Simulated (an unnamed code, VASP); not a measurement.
# Ge5F2 in two plane-wave programs, part 2 of 2

Wanted: the spread between two codes on one cell, functional and k mesh. The cell is taken from a series of runs on this material, whose earlier steps may have relaxed, scaled, displaced or heated it; both programs get it as it stands.

VASP 6.6.1 and the unnamed code.

So far: Starting point; VASP: single point, PBEsol, spin-orbit coupling.

## (3) the unnamed code: single point, PBEsol, spin-orbit coupling

Level of this step: the unnamed code beside VASP: Kohn-Sham DFT, plane waves, PBEsol, spin-orbit coupling (unnamed code).

The unnamed code runs on its PAW fully relativistic soft_1 files.

The same cell, functional, mesh and smearing now go to the unnamed code, which takes its cutoff from its data sets.

File input.yaml:

```yaml
crystal:
  lattice:
    - [4.000810168, 0.0, 0.0]
    - [0.0, 5.658, 0.0]
    - [0.0, 0.0, 44.8]
  atoms:
    - { symbol: Ge, position: [0.0, 0.0034739222, 0.4107775823] }
    - { symbol: Ge, position: [0.0, 0.7500228169, 0.4553454924] }
    - { symbol: Ge, position: [0.5, 0.4999771831, 0.4553454924] }
    - { symbol: Ge, position: [0.5, 0.2465260778, 0.4107775823] }
    - { symbol: Ge, position: [0.0, 0.0002228646, 0.5] }
    - { symbol: Ge, position: [0.0, 0.7500228169, 0.5446545076] }
    - { symbol: Ge, position: [0.5, 0.4999771831, 0.5446545076] }
    - { symbol: Ge, position: [0.5, 0.2497771354, 0.5] }
    - { symbol: Ge, position: [0.0, 0.0034739222, 0.5892224177] }
    - { symbol: Ge, position: [0.5, 0.2465260778, 0.5892224177] }
    - { symbol: F, position: [0.0, 0.8185065345, 0.3796490739] }
    - { symbol: F, position: [0.5, 0.4314934655, 0.3796490739] }
    - { symbol: F, position: [0.0, 0.8185065345, 0.6203509261] }
    - { symbol: F, position: [0.5, 0.4314934655, 0.6203509261] }
  periodic: [true, true, false]
kpoints:
  mp_grid: { grid: [6, 4, 1] }
  band_path:
    path:
      - [0.0, 0.0, 0.0]
      - [0.5, 0.0, 0.0]
      - [0.5, 0.5, 0.0]
      - [0.0, 0.5, 0.0]
      - [0.0, 0.1, 0.0]
    npoints: 1
hamiltonian:
  xc: pbesol
  pseudopotentials: { kind: paw_fr, paw: { folder: soft_1 }, xc_functional: pbe }
scf:
  occupations: { method: fermi_dirac, width: 0.02 }
  n_extra_bands: 16
magnetization:
  noncollinear: true
  spin_orbit: true
output:
  eigenvalues: true
  forces: true
  stress: true
```

The run is started by

```console
$ dft run input.yaml --threads 3 --pin off --max-ram 92160MiB --backend cuda --events-out ev --progress --plain --runs-dir out --devices 1 --max-vram 13GiB
```

Numbers of over 12 decimals in the logs are rounded to 6 here.

The log of the run:

```text
scf.n_extra_bands = 16 over 168 filled bands (N_el = 168.0): the run solves 184 bands
GPUs: using 1 of 1 available (devices: 1).
Engine: dft, x86_64-unknown-linux-gnu
Pseudopotentials: kind: paw_fr
Pseudopotential: Ge, paw, valence charge 14, recommended cutoff 420 eV (normal), soft_1/Ge.paw
Pseudopotential: F, paw, valence charge 7, recommended cutoff 420 eV (normal), soft_1/F.paw
Functional definition: PBEsol
  exchange = pbesol_x
  correlation = pbesol_c
non-collinear run that drives no moment, with spin-orbit: no starting moment large enough to seed its density (crystal.atoms[].spin), no starting occupations that ask for one, no magnetisation constraint and no magnetic field, so the semilocal B_xc is pinned to zero
device memory: the entry about to start is reckoned to put 12.8 GiB on a device that reports 25.0 GiB free (of which the cap on the GPU budget leaves the run 13.0 GiB)
GPU FFT provider: cuFFT
GPU libraries: cuBLAS 13.8.2, cuFFT 12.4.0, cuSOLVER 12.3.4
Crystal: 14 atoms, lattice volume = 1014.119 Å³
Basis set: ecut = 420 eV, 19939 PW (Γ), exchange–correlation on 54×80×600 points (8 copies of the dense FFT grid, shifted against one another)
Bands: 184, of which v1, the nominal top of the filled ones, is band 168 counted from 1 (167 counted from 0)
Symmetry: 8 space group operations + 8 with time reversal
Magnetic group: BNS 51.290 (UNI 388), of the structure as read, at distance tolerance 1.0e-4 Å
k-points: 12 of 24
Projection manifold: j_resolved (fully-relativistic pseudo-atomic orbitals)
Non-local potential: Ge, projectors of the file, resolved by j, l = 0: 2, l = 1: 4, l = 2: 6, l = 3: 2
Non-local potential: F, projectors of the file, resolved by j, l = 0: 2, l = 1: 4, l = 2: 2
PAW form: soft (Blöchl's): semilocal exchange-correlation on the pseudo side does not see the compensation charge
PAW frozen core: Ge, regenerated for the run's functional, and the local potential with it (the file was generated under x = pbe(κ = 0.804, μ = 0.219515), c = pbe(β = 0.066725))
PAW frozen core: F, regenerated for the run's functional, and the local potential with it (the file was generated under x = pbe(κ = 0.804, μ = 0.219515), c = pbe(β = 0.066725))
PAW one-centre angular grid: Ge, 590 points (default); XC on 64 Gauss nodes
PAW one-centre angular grid: F, 110 points (default); XC on 64 Gauss nodes
Initial density: superposition of atomic densities (neutral atoms: chi_scale 0, normalization atom)
Initial wavefunctions: pseudopotential atomic-orbital guess
GPU buffer pool allocated for 324000 grid points (all kernels)
GPU transforms: local potential and band sums: pruned to the plane-wave sphere, on 27×40×300
Functional: x = pbesol(κ = 0.804, μ = 0.123457), c = pbesol(β = 0.046)
SCF iter   1: F=—  HF=-45740.040513 eV  |F-HF|=—  |Δ(HF+E_count)|=         —  Δρ=3.46e-2  dr2=1.20e1  dr2_m=0.00e0 (ungated)  ethr=3.10e-3  |M|=0.00e0 ∫|m|=0.00e0 μB  |m|>n=0.0e0 m-floor=0.0e0 τ_xc=0.0e0  β_m=0.30  ⟨swp⟩=8.5  Hψ=7911  notcnv=0  defer=6
preconditioner: auto → Resta (q_TF=auto, 2.022 Å⁻¹)  ε∞=1.6  [insulator: Δε(μ)=0.408 eV  Ē_g=20.166 eV  σ=0.020 eV  W_gap=1.00  n_scr=152 (ndim 8)  ℏωp=15.1 eV  f_vac=0.710  D(μ)=0.00/eV (n_scr^D=0)  ε∞_Penn≈1.6  vacuum switching on, ρ_ref=2.9e-2 e/Å³]
spin=Noncollinear: Resta preconditioning applied to the charge; magnetization (m_x, m_y, m_z) channels mix plain (no charge-response kernel on spin).
SCF iter   2: F=—  HF=-45737.445188 eV  |F-HF|=—  |Δ(HF+E_count)|=    2.60e0  Δρ=1.71e-2  dr2=2.10e0  dr2_m=0.00e0 (ungated)  ethr=3.10e-3  |M|=0.00e0 ∫|m|=0.00e0 μB  |m|>n=0.0e0 m-floor=0.0e0 τ_xc=0.0e0  β_m=0.34  ⟨swp⟩=3.5  Hψ=1845  notcnv=0  defer=108
SCF iter   3: F=—  HF=-45737.210337 eV  |F-HF|=—  |Δ(HF+E_count)|=   2.35e-1  Δρ=1.08e-2  dr2=8.19e-1  dr2_m=0.00e0 (ungated)  ethr=1.25e-3  |M|=0.00e0 ∫|m|=0.00e0 μB  |m|>n=0.0e0 m-floor=0.0e0 τ_xc=0.0e0  β_m=0.48  ⟨swp⟩=3.0  Hψ=1480  notcnv=0  defer=98
SCF iter   4: F=—  HF=-45737.161238 eV  |F-HF|=—  |Δ(HF+E_count)|=   4.91e-2  Δρ=3.96e-3  dr2=4.40e-1  dr2_m=0.00e0 (ungated)  ethr=4.88e-4  |M|=0.00e0 ∫|m|=0.00e0 μB  |m|>n=0.0e0 m-floor=0.0e0 τ_xc=0.0e0  β_m=0.44  ⟨swp⟩=4.2  Hψ=1708  notcnv=0  defer=98
SCF iter   5: F=—  HF=-45737.105677 eV  |F-HF|=—  |Δ(HF+E_count)|=   5.56e-2  Δρ=7.64e-4  dr2=3.65e-3  dr2_m=0.00e0 (ungated)  ethr=2.62e-4  |M|=0.00e0 ∫|m|=0.00e0 μB  |m|>n=0.0e0 m-floor=0.0e0 τ_xc=0.0e0  β_m=0.59  ⟨swp⟩=3.1  Hψ=1768  notcnv=0  defer=98
SCF iter   6: F=—  HF=-45737.106618 eV  |F-HF|=—  |Δ(HF+E_count)|=   9.40e-4  Δρ=2.59e-4  dr2=5.04e-4  dr2_m=0.00e0 (ungated)  ethr=2.18e-6  |M|=0.00e0 ∫|m|=0.00e0 μB  |m|>n=0.0e0 m-floor=0.0e0 τ_xc=0.0e0  β_m=0.59  ⟨swp⟩=3.0  Hψ=2478  notcnv=0  defer=98
SCF iter   7: F=—  HF=-45737.106635 eV  |F-HF|=—  |Δ(HF+E_count)|=   1.75e-5  Δρ=6.91e-5  dr2=4.20e-5  dr2_m=0.00e0 (ungated)  ethr=3.00e-7  |M|=0.00e0 ∫|m|=0.00e0 μB  |m|>n=0.0e0 m-floor=0.0e0 τ_xc=0.0e0  β_m=0.60  ⟨swp⟩=3.0  Hψ=2277  notcnv=0  defer=98
[...]
--- Forces (eV/Å), atoms counted from 1 ---
  atom   1  Ge    -0.00000000     0.00028423     0.00032437
  atom   2  Ge    -0.00000000    -0.00001730    -0.00131556
  atom   3  Ge     0.00000000     0.00001730    -0.00131556
  atom   4  Ge     0.00000000    -0.00028423     0.00032437
  atom   5  Ge    -0.00000000     0.00025360    -0.00000000
  atom   6  Ge    -0.00000000    -0.00001730     0.00131556
  atom   7  Ge     0.00000000     0.00001730     0.00131556
  atom   8  Ge     0.00000000    -0.00025360     0.00000000
  atom   9  Ge    -0.00000000     0.00028423    -0.00032437
  atom  10  Ge     0.00000000    -0.00028423    -0.00032437
  atom  11  F     -0.00000000    -0.00172460     0.00310475
  atom  12  F      0.00000000     0.00172460     0.00310475
  atom  13  F     -0.00000000    -0.00172460    -0.00310475
  atom  14  F      0.00000000     0.00172460    -0.00310475
  max |Σ_I F_I| component: 2.60e-18 eV/Å
--- 2D stress c σ (N/m, compression-positive) ---
        2.754013      -0.000000       0.000000
       -0.000000       0.865760       0.000000
        0.000000       0.000000       0.000000
  P = ½ c Tr σ = 1.8099 N/m
--- Band table (eV; the first three rows and the last of 12) ---
  k-point 0: bands = [... 164 lower, -7.0628, -7.0628, -6.7412, -6.7412, -6.1761, -6.1761, -5.8190, -5.8190, ... 12 higher]
  k-point 1: bands = [... 164 lower, -7.3663, -7.3663, -7.3144, -7.3144, -6.1249, -6.1249, -5.7385, -5.7385, ... 12 higher]
  k-point 2: bands = [... 164 lower, -7.6886, -7.6886, -7.5880, -7.5880, -6.1272, -6.1272, -6.0942, -6.0942, ... 12 higher]
  k-point 11: bands = [... 164 lower, -8.3386, -8.3386, -8.3386, -8.3386, -5.7717, -5.7717, -5.7717, -5.7717, ... 12 higher]
```

Elapsed: 14 s, on 1 × NVIDIA H100 80GB HBM3 (shared by up to 6 runs) with 3 threads of AMD EPYC 7R13 (Zen 3), shared host; peak memory 1.8 GiB.

The column dr2 measures how far the density is from self-consistency, as an energy; F and HF (Harris–Foulkes) agree once it is small.

## (4) Side by side

Known differences besides the potentials themselves: spin-orbit coupling enters by fully relativistic files in the unnamed code and inside the spheres in VASP; the unnamed code cuts the interaction across the vacuum, VASP repeats the sheet with a dipole correction (LDIPOL); the cutoff is 420 eV in the unnamed code and 520 eV in VASP; the unnamed code makes its cores anew for this functional, VASP keeps those of its PBE data sets. Total energies have different zeros and are not compared.

Both answers:

| quantity | unnamed code | VASP | difference |
| --- | --- | --- | --- |
| gap on the k mesh (eV) | 0.565 | 0.571 | -0.006 |

Forces on 7 of the 14 atoms, those with the largest forces and the largest differences (eV/Å; atoms numbered as in POSCAR):

| atom | unnamed code x, y, z | VASP x, y, z |
| --- | --- | --- |
| Ge1 | 0.000, 0.000, 0.000 | 0.000, 0.060, 0.071 |
| Ge4 | 0.000, 0.000, 0.000 | 0.000, -0.060, 0.071 |
| Ge9 | 0.000, 0.000, 0.000 | 0.000, 0.060, -0.071 |
| Ge10 | 0.000, 0.000, 0.000 | 0.000, -0.060, -0.071 |
| F11 | 0.000, -0.002, 0.003 | 0.000, -0.057, -0.068 |
| F12 | 0.000, 0.002, 0.003 | 0.000, 0.057, -0.068 |
| F14 | 0.000, 0.002, -0.003 | 0.000, 0.057, 0.068 |

The forces differ by 40 meV/Å r.m.s., where the r.m.s. force is 0.001 eV/Å in the unnamed code and 0.040 eV/Å in VASP: the atoms lie near their places of rest in the unnamed code, so a percentage would say little (all taken over all components). A gap on the mesh is an upper bound, since the band edges may lie between its points. Where the cell holds vacuum, a pressure given here is an average over it and none of the material.

## (5) Outcome

- r.m.s. force difference (single point, PBEsol, spin-orbit coupling): 40 meV/Å

**Reading.** The r.m.s. force difference is 40 meV/Å (single point, PBEsol, spin-orbit coupling), beyond the 12 meV/Å picked in this series as the mark of a large difference. What causes the difference of the single point, PBEsol, spin-orbit coupling pair stays open here. Such differences can come from data sets, numerical settings and the points named under the comparisons, not from the functional's error against experiment.

[Lines on the potential files, build, host, timing and source positions are cut from VASP's logs without a mark.]

[Logs are printed without paths, hosts, clocks, repeated set-up lines and the standing remarks that a program may print on its own settings, such as how far it seeks lower states.]

[Hosts, paths, dates, database ids (printed as entryN), source tags and the programs' standing remarks are cut or masked in the printed files.]

[VASP runs that did not converge can be left out without a line of their own.]
